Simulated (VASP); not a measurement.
Output of a VASP run:

**OUTCAR**
```
 ion  position               nearest neighbor table
   1  0.234  0.234  0.234-   2 2.96   2 3.03   2 3.03   2 3.49   2 3.51   2 3.51
   2  0.772  0.772  0.766-   1 2.96   1 3.03   1 3.03   1 3.49   1 3.51   1 3.51
  LATTYP: Found a base centered monoclinic cell.
 ALAT       =     7.6531179519
 B/A-ratio  =     0.5992441288
 C/A-ratio  =     0.6037012994
 COS(beta)  =    -0.5479811665
 Subroutine PRICEL returns:
 Original cell was already a primitive cell.
 Subroutine GETGRP returns: Found  4 space group operations
The static configuration has the point symmetry C_1h.
 The point group associated with its full space group is C_2h.
The dynamic configuration has the point symmetry C_1h.
 Subroutine INISYM returns: Found  4 space group operations
 Subroutine IBZKPT returns following result:
 Found    205 irreducible k-points:

 Following reciprocal coordinates:
            Coordinates               Weight
  0.000000  0.000000  0.000000      1.000000
  0.111111  0.000000 -0.000000      4.000000
  0.222222  0.000000 -0.000000      4.000000
  0.333333  0.000000  0.000000      4.000000
  0.444444  0.000000 -0.000000      4.000000
  0.111111  0.111111 -0.000000      2.000000
  0.222222  0.111111  0.000000      4.000000
  0.333333  0.111111 -0.000000      4.000000
  0.444444  0.111111  0.000000      4.000000
 -0.444444  0.111111  0.000000      4.000000
 -0.333333  0.111111  0.000000      4.000000
 -0.222222  0.111111  0.000000      4.000000
 -0.111111  0.111111  0.000000      2.000000
  0.222222  0.222222 -0.000000      2.000000
  0.333333  0.222222  0.000000      4.000000
  0.444444  0.222222 -0.000000      4.000000
 -0.444444  0.222222  0.000000      4.000000
 -0.333333  0.222222 -0.000000      4.000000
 -0.222222  0.222222  0.000000      2.000000
  0.333333  0.333333  0.000000      2.000000
  0.444444  0.333333  0.000000      4.000000
 -0.444444  0.333333  0.000000      4.000000
 -0.333333  0.333333  0.000000      2.000000
  0.444444  0.444444 -0.000000      2.000000
 -0.444444  0.444444  0.000000      2.000000
  0.000000  0.000000  0.111111      2.000000
  0.111111  0.000000  0.111111      4.000000
  0.222222  0.000000  0.111111      4.000000
  0.333333  0.000000  0.111111      4.000000
  0.444444  0.000000  0.111111      4.000000
 -0.444444  0.000000  0.111111      4.000000
 -0.333333  0.000000  0.111111      4.000000
 -0.222222  0.000000  0.111111      4.000000
 -0.111111 -0.000000  0.111111      4.000000
  0.111111  0.111111  0.111111      2.000000
  0.222222  0.111111  0.111111      4.000000
  0.333333  0.111111  0.111111      4.000000
  0.444444  0.111111  0.111111      4.000000
 -0.444444  0.111111  0.111111      4.000000
 -0.333333  0.111111  0.111111      4.000000
   k-points           NKPTS =    205   k-points in BZ     NKDIM =    205   number of bands    NBANDS=     19
   number of dos      NEDOS =    301   number of ions     NIONS =      2
   total plane-waves  NPLWV =  30720
   dimension x,y,z NGX =    32 NGY =   32 NGZ =   30
   dimension x,y,z NGXF=    64 NGYF=   64 NGZF=   60
   ions per type =               2
   PREC   = accura    normal or accurate (medium, high low for compatibility)
   ISTART =      0    job   : 0-new  1-cont  2-samecut
   ICHARG =      2    charge: 1-file 2-atom 10-const
   ISPIN  =      1    spin polarized calculation?
   LNONCOLLINEAR =      F non collinear calculations
   LSORBIT =      F    spin-orbit coupling
   INIWAV =      1    electr: 0-lowe 1-rand  2-diag
   ENCUT  =  400.0 eV  29.40 Ry    5.42 a.u.   7.63  7.63  7.53*2*pi/ulx,y,z
   NELM   =    100;   NELMIN=  2; NELMDL= -5     # of ELM steps
   EDIFF  = 0.1E-05   stopping-criterion for ELM
   LREAL  =      F    real-space projection
   NLSPLINE    = F    spline interpolate recip. space projectors
   LMAXMIX     =    4 max onsite mixed and CHGCAR
   VOSKOWN=      0    Vosko Wilk Nusair interpolation
...
```

**OSZICAR**
```
       N       E                     dE             d eps       ncg     rms          rms(c)
DAV:   1     0.275627785495E+03    0.27563E+03   -0.14656E+04  7830   0.163E+03
DAV:   2     0.140831734958E+02   -0.26154E+03   -0.25777E+03  7856   0.424E+02
DAV:   3    -0.705586023541E+01   -0.21139E+02   -0.20843E+02  9019   0.147E+02
DAV:   4    -0.774354314430E+01   -0.68768E+00   -0.68672E+00  8713   0.295E+01
DAV:   5    -0.777834812612E+01   -0.34805E-01   -0.34803E-01 10642   0.575E+00    0.136E+00
DAV:   6    -0.775750809888E+01    0.20840E-01   -0.45411E-02  9827   0.298E+00    0.737E-01
DAV:   7    -0.775246543867E+01    0.50427E-02   -0.24813E-02 10084   0.226E+00    0.177E-01
DAV:   8    -0.775253634719E+01   -0.70909E-04   -0.21442E-03  8280   0.549E-01    0.248E-02
DAV:   9    -0.775255836479E+01   -0.22018E-04   -0.94142E-05 10217   0.856E-02    0.863E-03
DAV:  10    -0.775255721066E+01    0.11541E-05   -0.77871E-06  7873   0.294E-02    0.266E-03
DAV:  11    -0.775255757752E+01   -0.36687E-06   -0.84289E-07  4864   0.921E-03
   1 F= -.77525576E+01 E0= -.77526068E+01  d E =0.147617E-03
```

File OUTCAR:
```
------------------------ aborting loop because EDIFF is reached ----------------------------------------
  FORCE on cell =-STRESS in cart. coord.  units (eV):
  Direction    XX          YY          ZZ          XY          YZ          ZX
  --------------------------------------------------------------------------------------
  Total        2.3213152      1.3608155      2.1807905      0.0000000      0.0000000     -0.5959443
  in kB       54.8368476     32.1467904     51.5172054      0.0000000      0.0000000    -14.0781003
  external PRESSURE =      46.1669478 kB  Pullay stress =       0.0000000 kB
  volume of cell :       67.82
      direct lattice vectors                 reciprocal lattice vectors
     4.075875000 -2.293043000  0.000000000     0.122673046 -0.218050861 -0.096705484
     4.075875000  2.293043000  0.000000000     0.122673046  0.218050861 -0.096705484
     2.860297000  0.000000000  3.628350000     0.000000000  0.000000000  0.275607370
 POSITION                                       TOTAL-FORCE (eV/Angst)
 -----------------------------------------------------------------------------------
      2.57682      0.00000      0.84903         0.673563      0.000000      0.023433
      8.48232      0.00000      2.77932        -0.673563      0.000000     -0.023433
 -----------------------------------------------------------------------------------
    total drift:                                0.000027      0.000000      0.000007
  FREE ENERGIE OF THE ION-ELECTRON SYSTEM (eV)
  ---------------------------------------------------
  free  energy   TOTEN  =        -7.7525575775 eV

  energy  without entropy=       -7.7527051941  energy(sigma->0) =       -7.75260678
```
(Selected blocks of OUTCAR.)

**POSCAR**
```
Bi
1
    4.0758750000    -2.2930430000     0.0000000000
    4.0758750000     2.2930430000     0.0000000000
    2.8602970000     0.0000000000     3.6283500000
Bi
2
Direct
  0.2340000000   0.2340000000   0.2340000000
  0.7717770000   0.7717770000   0.7660000000
```

Problem. Reconstruct the remaining input files.

Solution. Several could match; the one computed here: the input of the run itself, PW91 GGA, plane waves, VASP's PBE PAW potentials (set 64).

INCAR:
```
# general
SYSTEM  = Bi
PREC    = Accurate
ENCUT   = 400
LREAL   = .False.
LASPH   = .True.

# electronic loop
EDIFF   = 1E-6
NELM    = 100
ALGO    = Normal
LMAXMIX = 4

# smearing
ISMEAR  = 1
SIGMA   = 0.1

# functional
GGA     = 91

# ions
ISIF    = 2

# output
LWAVE   = .False.
LCHARG  = .False.
```

### KPOINTS
```
kpoints
0
Gamma
  9 9 9
```

POTCAR, in this order: Bi_d (PBE.64 set). Program: vasp_std.

The compound is Bi in the a7 structure. The cell was not relaxed at this level. The run is one of a series of settings (GGA = 91 against the base run), some of them coarse on purpose.
